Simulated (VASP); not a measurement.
A 71-atom supercell of GaN (wurtzite) holds O on the N site with a neighbouring Ga vacancy in charge state +0. It is relaxed twice in a fixed cell: once without spin polarisation (zero moment everywhere, levels at the Fermi level partly filled), and once spin-polarised with the total moment held at 2 μB. A singlet with antiparallel local moments was not tried, and could lie well below the unpolarised state. These are PBE GGA, VASP's PBE PAW potentials (set 64) (plane waves; VASP) values and carry that method's errors. Run with PREC = Normal, LREAL = Auto, ISYM = 0, EDIFF = 1E-5, 400 eV cut-off, 1×1×1 Γ-centred mesh, Gaussian smearing of 0.050 eV, potentials Ga N O.

The supercell is sampled at Γ alone, which is coarse: total energies, pressure and levels can be off, energies of defects by several tenths of an eV.

Task: Which of these two states lies lower, and by how much?

Result: The state with 2 μB lies lower, by 0.42 eV.

The cell is a supercell with a defect, built from GaN (wurtzite).
